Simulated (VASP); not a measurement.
# A VASP study of PmCl (LDA): structure first, properties next

What structure does PmCl take at this level, and what are its properties? The steps: first try, full relaxation (LDA), second relaxation, single point with fields (LDA), bands along the symmetry lines (LDA), density of states (LDA), band structure (LDA + SOC), band structure (r2SCAN) and self-consistent run (LDA), changed input. The cell is invented: it takes the structure of a Materials Project entry for PmI (space group 187 there), with some of its atoms replaced by other elements, volume scaled by an estimate. It may not be a known or stable phase. Left out of this account: 1 further run (relaxation: a spoilt try).

Method: LDA, spin-polarised from a ferromagnetic start (one magnetic atom a cell); plane waves and PAW (Pm, Cl), in the first sound run; inputs show where later runs differ, in VASP 6.6.1.

## Step 1: Set-up

It takes space group P-6m2 (No. 187, hexagonal). The conventional cell has a = 3.545 Å, b = 3.545 Å, c = 4.116 Å, α = 90.00°, β = 90.00°, γ = 120.00°. Pm has 6 Cl at 2.90 Å nearest. Nearest to Cl lie 6 Pm at 2.90 Å. It derives from PmI. it takes the structure of a Materials Project entry for PmI (space group 187 there), with some of its atoms replaced by other elements, volume scaled by an estimate. Farther neighbours and most contacts between anions are not listed.

## Step 2: First try

This run is made with a changed input; what comes of it follows.

Input file INCAR:

```
SYSTEM = PmCl
PREC = Normal
ENCUT = 180
EDIFF = 1E-06
NELM = 52
ISMEAR = -1
SIGMA = 0.05
LREAL = .FALSE.
ALGO = Normal
GGA = CA
ISPIN = 2
MAGMOM = 4 0
LMAXMIX = 6
LORBIT = 11
LWAVE = .FALSE.
LCHARG = .FALSE.
IBRION = 2
NSW = 30
ISIF = 3
EDIFFG = -0.01
```

Input file POSCAR:

```
PmCl
1.0
    3.5454140000      0.0000000000      0.0000000000
   -1.7727070000      3.0704190000      0.0000000000
    0.0000000000      0.0000000000      4.1157140000
Pm Cl
1 1
Direct
    0.0000000000      0.0000000000      0.0000000000
    0.3333333300      0.6666666700      0.5000000000
```

Input file KPOINTS:

```
Automatic mesh
0
Gamma
7 7 6
0 0 0
```

PAW data sets: Pm and Cl (PBE family, release 64).

Run with:

```sh
$ mpirun -np 1 vasp_std
```

Output:

```text
[banner, memory and clock lines left out]
running    1 mpi-ranks, on    1 nodes
[...]
|                                                                             |
|               ----> ADVICE to this user running VASP <----                  |
|                                                                             |
|     You enforced a specific xc type in the INCAR file but a different       |
|     [... a line on the potential file left out ...]
|     I HOPE YOU KNOW WHAT YOU ARE DOING!                                     |
|                                                                             |

 LDA part: xc-table for (Slater(with rela. corr.)+CA(PZ))
 , standard interpolation
 POSCAR, INCAR and KPOINTS ok, starting setup
[...]
entering main loop
       N       E                     dE             d eps       ncg     rms          rms(c)
DAV:   1     0.917511987736E+02    0.91751E+02   -0.55943E+03  2240   0.542E+02
DAV:   2     0.680710724981E+00   -0.91070E+02   -0.89171E+02  2684   0.172E+02
DAV:   3    -0.545029377967E+01   -0.61310E+01   -0.58726E+01  3156   0.420E+01
DAV:   4    -0.559632864830E+01   -0.14603E+00   -0.14555E+00  3118   0.667E+00
[...]
DAV:  18    -0.129403791512E+01   -0.75191E-05   -0.49491E-06  2786   0.126E-02    0.366E-02
DAV:  19    -0.129403901822E+01   -0.11031E-05   -0.53282E-07  1702   0.496E-03    0.314E-02
DAV:  20    -0.129403910968E+01   -0.91460E-07   -0.14926E-07  1244   0.224E-03
   1 F= -.12940391E+01 E0= -.12807161E+01  d E =-.129404E+01  mag=     5.2652
[...]
|                                                                             |
|     EEEEEEE  RRRRRR   RRRRRR   OOOOOOO  RRRRRR      ###     ###     ###     |
|     E        R     R  R     R  O     O  R     R     ###     ###     ###     |
|     E        R     R  R     R  O     O  R     R     ###     ###     ###     |
|     EEEEE    RRRRRR   RRRRRR   O     O  RRRRRR       #       #       #      |
|     E        R   R    R   R    O     O  R   R                               |
|     E        R    R   R    R   O     O  R    R      ###     ###     ###     |
|     EEEEEEE  R     R  R     R  OOOOOOO  R     R     ###     ###     ###     |
|                                                                             |
|     Orbital orthonormalization failed in the inversion of matrix            |
|     LAPACK: Routine ZPOTRF failed! kpoint: 1 spin: 1                        |
|                                                                             |
|     Possible solutions for this issue are:                                  |
|     - Please check whether the atoms are too close to each other.           |
|     - Decreasing POTIM might help during relaxations or MDs.                |
|     - Deleting CHGCAR or WAVECAR if incompatible with the structure.        |
|     - Try calculating without symmetrizing (ISYM = 0 or ISYM = -1).         |
|     - As last resort: using a different PAW for some of the atoms.          |
|                                                                             |
|       ---->  I REFUSE TO CONTINUE WITH THIS SICK JOB ... BYE!!! <----       |
|                                                                             |

1
```

Run time: 8 s. Hardware: 1 MPI rank of Intel Xeon Platinum 8375C at 2.90GHz (Ice Lake), shared host.

The logs omit lines about the potential files and the build; timing stands in the text.

The run ended with an error.

VASP's message: “Orbital orthonormalization failed in the inversion of matrix LAPACK: Routine ZPOTRF failed! kpoint: 1 spin: 1”. No number of this run is used.

The fault in the input: cell relaxed at a low cutoff (ENCUT = 180 and PREC = "Normal"). Relax cells at about 1.3 times the default cutoff with PREC = Accurate.

## Step 3: Full relaxation (LDA)

Properties are meant for the cell that this level of theory prefers, so cell and atoms are relaxed first (ISIF = 3) until forces and stress are small; EDIFFG sets the threshold.

INCAR: that of step 2 with these lines changed.

```diff
@@ -1,6 +1,6 @@
 SYSTEM = PmCl
-PREC = Normal
-ENCUT = 180
+PREC = Accurate
+ENCUT = 450
 EDIFF = 1E-06
-NELM = 52
+NELM = 100
 ISMEAR = -1
@@ -17,3 +17,3 @@
 IBRION = 2
-NSW = 30
+NSW = 60
 ISIF = 3
```

POSCAR is that of step 2.

KPOINTS is that of step 2.

Run with:

```sh
$ mpirun -np 1 vasp_std
```

Output:

```text
[banner, memory and clock lines left out]
running    1 mpi-ranks, on    1 nodes
 distrk:  each k-point on    1 cores,    1 groups
 distr:  one band on    1 cores,    1 groups

 POSCAR found type information on POSCAR PmCl
 POSCAR found :  2 types and       2 ions
 [... a notice as in an earlier step ...]

 LDA part: xc-table for (Slater(with rela. corr.)+CA(PZ))
 , standard interpolation
 POSCAR, INCAR and KPOINTS ok, starting setup
 FFT: planning ... GRIDC
 FFT: planning ... GRID_SOFT
 FFT: planning ... GRID
 WAVECAR not read
 entering main loop
       N       E                     dE             d eps       ncg     rms          rms(c)
DAV:   1     0.176904139975E+03    0.17690E+03   -0.91283E+03  2224   0.182E+03
DAV:   2     0.104995161971E+02   -0.16640E+03   -0.15627E+03  2670   0.276E+02
DAV:   3    -0.114491560106E+02   -0.21949E+02   -0.21428E+02  3096   0.130E+02
DAV:   4    -0.125629954242E+02   -0.11138E+01   -0.10808E+01  3363   0.270E+01
DAV:   5    -0.126166862784E+02   -0.53691E-01   -0.53075E-01  3360   0.485E+00    0.281E+01
DAV:   6    -0.159269236683E+02   -0.33102E+01   -0.16125E+01  3230   0.355E+01    0.174E+01
DAV:   7    -0.146345342389E+02    0.12924E+01   -0.23333E+01  3207   0.406E+01    0.254E+01
DAV:   8    -0.138459546219E+02    0.78858E+00   -0.15316E+00  3621   0.131E+01    0.105E+01
DAV:   9    -0.136815119015E+02    0.16444E+00   -0.11842E+00  3227   0.939E+00    0.314E+00
DAV:  10    -0.136666374235E+02    0.14874E-01   -0.47040E-02  3776   0.212E+00    0.187E+00
DAV:  11    -0.136713437867E+02   -0.47064E-02   -0.20759E-01  3444   0.223E+00    0.142E+00
DAV:  12    -0.136679692977E+02    0.33745E-02   -0.64174E-03  3415   0.573E-01    0.972E-01
DAV:  13    -0.136687136118E+02   -0.74431E-03   -0.45523E-02  3802   0.140E+00    0.348E-01
DAV:  14    -0.136686502458E+02    0.63366E-04   -0.43164E-03  3780   0.530E-01    0.331E-01
DAV:  15    -0.136684937410E+02    0.15650E-03   -0.22427E-03  3368   0.338E-01    0.120E-01
DAV:  16    -0.136684726939E+02    0.21047E-04   -0.12014E-04  3718   0.686E-02    0.885E-02
DAV:  17    -0.136684610682E+02    0.11626E-04   -0.32214E-04  3464   0.113E-01    0.109E-01
DAV:  18    -0.136684456993E+02    0.15369E-04   -0.28814E-04  3418   0.127E-01    0.569E-02
DAV:  19    -0.136684368639E+02    0.88354E-05   -0.14841E-04  3325   0.804E-02    0.282E-02
DAV:  20    -0.136684429307E+02   -0.60668E-05   -0.34958E-05  2653   0.406E-02    0.138E-02
DAV:  21    -0.136684430399E+02   -0.10912E-06   -0.29573E-06  1546   0.136E-02
   1 F= -.13668443E+02 E0= -.13613187E+02  d E =-.136684E+02  mag=     5.2537
 curvature:   0.00 expect dE= 0.000E+00 dE for cont linesearch  0.000E+00
 trial: gam= 0.00000 g(F)=  0.312E-43 g(S)=  0.129E-01 ort = 0.000E+00 (trialstep = 0.100E+01)
 search vector abs. value=  0.129E-01
 bond charge predicted
       N       E                     dE             d eps       ncg     rms          rms(c)
DAV:   1    -0.148092051329E+02   -0.11408E+01   -0.75140E+00  3658   0.315E+01    0.179E+01
DAV:   2    -0.213880285533E+02   -0.65788E+01   -0.12084E+02  2770   0.828E+01    0.381E+01
DAV:   3    -0.141348685199E+02    0.72532E+01   -0.22620E+01  2886   0.722E+01    0.129E+01
DAV:   4    -0.136779922190E+02    0.45688E+00   -0.50202E+00  3857   0.169E+01    0.247E+00
DAV:   5    -0.136761620081E+02    0.18302E-02   -0.15988E-01  3428   0.322E+00    0.181E+00
DAV:   6    -0.136767470182E+02   -0.58501E-03   -0.11869E-02  3650   0.743E-01    0.155E+00
DAV:   7    -0.136781636582E+02   -0.14166E-02   -0.15195E-02  3759   0.828E-01    0.121E+00
DAV:   8    -0.136764241747E+02    0.17395E-02   -0.29822E-02  3287   0.113E+00    0.714E-01
DAV:   9    -0.136751514499E+02    0.12727E-02   -0.10477E-02  3707   0.849E-01    0.277E-01
DAV:  10    -0.136751157407E+02    0.35709E-04   -0.80303E-04  3367   0.192E-01    0.219E-01
DAV:  11    -0.136749801093E+02    0.13563E-03   -0.14137E-03  3876   0.188E-01    0.145E-01
DAV:  12    -0.136749723485E+02    0.77609E-05   -0.20058E-04  3797   0.105E-01    0.779E-02
DAV:  13    -0.136749660778E+02    0.62706E-05   -0.43834E-04  3397   0.135E-01    0.136E-01
DAV:  14    -0.136749518641E+02    0.14214E-04   -0.84714E-05  3675   0.827E-02    0.833E-02
DAV:  15    -0.136749680782E+02   -0.16214E-04   -0.15291E-04  3471   0.921E-02    0.155E-02
DAV:  16    -0.136749728165E+02   -0.47383E-05   -0.15402E-05  2918   0.235E-02    0.137E-02
DAV:  17    -0.136749728701E+02   -0.53592E-07   -0.15316E-06  1326   0.870E-03
   2 F= -.13674973E+02 E0= -.13620718E+02  d E =-.652983E-02  mag=     5.2144
[... from here on, the cycles between the ionic steps are left out ...]
   3 F= -.13674974E+02 E0= -.13620596E+02  d E =-.653062E-02  mag=     5.2172
   4 F= -.13674961E+02 E0= -.13620578E+02  d E =-.651836E-02  mag=     5.2183
   5 F= -.13673104E+02 E0= -.13618269E+02  d E =-.466135E-02  mag=     5.2362
   6 F= -.13674830E+02 E0= -.13620364E+02  d E =-.638689E-02  mag=     5.2216
   7 F= -.13674906E+02 E0= -.13620424E+02  d E =-.646276E-02  mag=     5.2199
   8 F= -.13674937E+02 E0= -.13620509E+02  d E =-.649384E-02  mag=     5.2180
   9 F= -.13675143E+02 E0= -.13620748E+02  d E =-.205818E-03  mag=     5.2173
  10 F= -.13675236E+02 E0= -.13620899E+02  d E =-.298894E-03  mag=     5.2163
  11 F= -.13675249E+02 E0= -.13621029E+02  d E =-.312555E-03  mag=     5.2143
  12 F= -.13675413E+02 E0= -.13621099E+02  d E =-.163658E-03  mag=     5.2177
  13 F= -.13675556E+02 E0= -.13621172E+02  d E =-.306636E-03  mag=     5.2214
  14 F= -.13675691E+02 E0= -.13621134E+02  d E =-.441081E-03  mag=     5.2290
  15 F= -.13675626E+02 E0= -.13621180E+02  d E =-.376987E-03  mag=     5.2236
 curvature:  -0.21 expect dE=-0.152E-04 dE for cont linesearch -0.137E-04
 ZBRENT: bisectioning
 opt :   1.0593  next Energy=   -13.675689 (dE=-0.440E-03)
 bond charge predicted
       N       E                     dE             d eps       ncg     rms          rms(c)
DAV:   1    -0.136779934209E+02   -0.23677E-02   -0.15167E-02  3413   0.191E+00    0.895E-01
DAV:   2    -0.137179259560E+02   -0.39933E-01   -0.21407E-01  3217   0.409E+00    0.423E+00
DAV:   3    -0.136754877684E+02    0.42438E-01   -0.13246E-01  3188   0.337E+00    0.174E-01
DAV:   4    -0.136756991219E+02   -0.21135E-03   -0.25720E-03  3304   0.380E-01    0.108E-01
DAV:   5    -0.136756703139E+02    0.28808E-04   -0.41105E-04  3569   0.153E-01    0.638E-02
DAV:   6    -0.136756798630E+02   -0.95491E-05   -0.26642E-05  3305   0.638E-02    0.565E-02
DAV:   7    -0.136756734910E+02    0.63720E-05   -0.58815E-05  3337   0.502E-02    0.371E-02
DAV:   8    -0.136756707742E+02    0.27168E-05   -0.40639E-06  2512   0.170E-02    0.242E-02
DAV:   9    -0.136756695357E+02    0.12386E-05   -0.11482E-05  3366   0.272E-02    0.686E-03
DAV:  10    -0.136756693264E+02    0.20924E-06   -0.84415E-07  1176   0.744E-03
  16 F= -.13675669E+02 E0= -.13621192E+02  d E =-.419888E-03  mag=     5.2265
 curvature:  -0.94 expect dE=-0.128E-04 dE for cont linesearch -0.789E-05
 trial: gam=-0.01885 g(F)=  0.358E-43 g(S)=  0.136E-04 ort = 0.904E-04 (trialstep = 0.439E+00)
 search vector abs. value=  0.105E-04
 reached required accuracy - stopping structural energy minimisation
```

Run time: 8.9 min. Hardware: 1 MPI rank; peak memory 0.18 GiB.

OUTCAR, selected parts (step 3):

```text
ion  position               nearest neighbor table
   1  0.000  0.000  0.000-   2 2.90   2 2.90   2 2.90   2 2.90   2 2.90   2 2.90
   2  0.333  0.667  0.500-   1 2.90   1 2.90   1 2.90   1 2.90   1 2.90   1 2.90

  LATTYP: Found a hexagonal cell.
 ALAT       =     3.5454140000
 C/A-ratio  =     1.1608556857

 Subroutine GETGRP returns: Found 12 space group operations
 (whereof 12 operations were pure point group operations)

The static configuration has the point symmetry D_3h.

 Found     32 irreducible k-points:

   k-points           NKPTS =     32   k-points in BZ     NKDIM =     32   number of bands    NBANDS=     17

   dimension x,y,z NGX =    28 NGY =   28 NGZ =   28
   dimension x,y,z NGXF=    56 NGYF=   56 NGZF=   56

   ENCUT  =  450.0 eV  33.07 Ry    5.75 a.u.   6.13  6.13  7.12*2*pi/ulx,y,z

   NELECT =      22.0000    total number of electrons

 k-points in reciprocal lattice and weights: Automatic mesh
   0.00000000  0.00000000  0.00000000       0.003
   0.14285714  0.00000000  0.00000000       0.020
   0.28571429  0.00000000  0.00000000       0.020
   0.42857143  0.00000000  0.00000000       0.020
   0.14285714  0.14285714  0.00000000       0.020
   0.28571429  0.14285714  0.00000000       0.041
   0.42857143  0.14285714  0.00000000       0.020
   0.28571429  0.28571429  0.00000000       0.020
   0.00000000  0.00000000  0.16666667       0.007
[...]
0.42857143  0.14285714  0.50000000       0.020
   0.28571429  0.28571429  0.50000000       0.020

 average (electrostatic) potential at core
       1 -73.5814       2 -90.1732

 E-fermi :   8.3748

 spin component 1
 k-point     1 :       0.0000    0.0000    0.0000
  band No.  band energies     occupation
    ...
     10       7.6761      1.00000
     11       8.1543      0.98799
     12       8.1543      0.98799
     13       8.2970      0.82576
     14       8.2970      0.82576
     15       8.3831      0.45845
     16       8.4041      0.35755
     17       9.2675      0.00000

 k-point     2 :       0.1429    0.0000    0.0000
  band No.  band energies     occupation
    ...
     10       7.7882      0.99999
     11       8.1449      0.99003
     12       8.1854      0.97787
     13       8.2330      0.94458
     14       8.3105      0.78365
     15       8.4043      0.35649
     16       8.4070      0.34452
     17       9.9363      0.00000

 k-point     3 :       0.2857    0.0000    0.0000
  band No.  band energies     occupation
    ...
      9       6.9679      1.00000
     10       7.9295      0.99986
     11       8.1129      0.99472
     12       8.1260      0.99314
     13       8.2660      0.89808
     14       8.3749      0.49958
     15       8.4254      0.26668
     16       8.4591      0.15636
     17      10.1346      0.00000

 k-point     4 :       0.4286    0.0000    0.0000
  band No.  band energies     occupation
    ...
      9       6.5832      1.00000
     10       8.0540      0.99837
     11       8.1057      0.99543
     12       8.1331      0.99211
     13       8.3458      0.64092
     14       8.4136      0.31532
     15       8.4237      0.27330
     16       8.5029      0.07162
     17      10.8344      0.00000

 k-point     5 :       0.1429    0.1429    0.0000
  band No.  band energies     occupation
    ...
     10       7.7449      1.00000
     11       8.1320      0.99229
     12       8.1376      0.99137
     13       8.2407      0.93599
     14       8.3556      0.59501
     15       8.4236      0.27384
     16       8.4927      0.08646
     17       9.6005      0.00000

 k-point     6 :       0.2857    0.1429    0.0000
  band No.  band energies     occupation
    ...
      9       7.2718      1.00000
     10       7.9713      0.99969
     11       8.1100      0.99501
     12       8.1159      0.99439
     13       8.3282      0.71767
     14       8.4135      0.31544
     15       8.4145      0.31114
     16       8.6297      0.00607
     17       9.9601      0.00000

  Total        0.0098381      0.0098381     -0.0192336      0.0000000      0.0000000      0.0000000
  in kB        0.3611122      0.3611123     -0.7059780      0.0000000      0.0000000      0.0000000
  external PRESSURE =       0.0054155 kB  Pullay stress =       0.0000000 kB

  energy-cutoff  :      450.00
  volume of cell :       43.65
      direct lattice vectors                 reciprocal lattice vectors
     3.535912604  0.000000000 -0.000000000     0.282812420  0.163281805 -0.000000000
    -1.767956302  3.062190547  0.000000000    -0.000000000  0.326563610 -0.000000000
     0.000000000  0.000000000  4.031302363     0.000000000 -0.000000000  0.248058793

 POSITION                                       TOTAL-FORCE (eV/Angst)
 -----------------------------------------------------------------------------------
      0.00000      0.00000      0.00000         0.000000     -0.000000      0.000000
     -0.00000      2.04146      2.01565        -0.000000      0.000000      0.000000
 -----------------------------------------------------------------------------------
    total drift:                                0.000016     -0.000010     -0.000000

  FREE ENERGIE OF THE ION-ELECTRON SYSTEM (eV)
  ---------------------------------------------------
  free  energy   TOTEN  =       -13.6756693264 eV

  energy  without entropy=      -13.5667140400  energy(sigma->0) =      -13.62119168

 reached required accuracy - stopping structural energy minimisation

 total charge
# of ion       s       p       d       f       tot
--------------------------------------------------
    1        1.996   5.514   0.543   4.502  12.555
    2        1.577   3.497   0.000   0.000   5.074
--------------------------------------------------
tot          3.573   9.011   0.543   4.502  17.628

 magnetization (x)
# of ion       s       p       d       f       tot
--------------------------------------------------
    1        0.002   0.023   0.171   4.457   4.653
    2       -0.001  -0.023   0.000   0.000  -0.024
--------------------------------------------------
tot          0.001   0.001   0.171   4.457   4.629

[... 6 further parts left out ...]
```

CONTCAR:

```
PmCl
   1.00000000000000
     3.5359126044539559    0.0000000000000000   -0.0000000000000000
    -1.7679563022269780    3.0621905468111330    0.0000000000000000
     0.0000000000000000    0.0000000000000000    4.0313023625515436
  Pm              Cl
     1     1
Direct
     0.0000000000000000    0.0000000000000000    0.0000000000000000
     0.3333333300000021    0.6666666699999979    0.5000000000000000
```

The cell holds one magnetic atom, so no antiferromagnetic order fits into it. The k-mesh is coarse for a metal. Without U or exact exchange the f electrons of Pm come out too delocalised, which can shrink the cell and pin f bands at the Fermi level. The PAW data sets were made with PBE, a small mismatch for LDA. Oxides and halides of Pm are often magnetic insulators, and a metal at this level, without U or exact exchange, may be an artefact. The run keeps the 12 symmetry operations of its start, so it cannot find a distortion of lower symmetry.

(Continued in part 2 of 5.)

[Lines on the potential files, build, host, timing and source positions are cut from VASP's logs without a mark.]

[Logs are printed without paths, hosts, clocks, repeated set-up lines and the standing remarks that a program may print on its own settings, such as how far it seeks lower states.]

[Hosts, paths, dates, database ids (printed as entryN), source tags and the programs' standing remarks are cut or masked in the printed files.]

[A measured line is paired with the nearest computed mode of its activity, which favours agreement.]

[In band tables of VASP the shares of atoms and orbitals are scaled to a sum of 1 inside the atoms' spheres.]
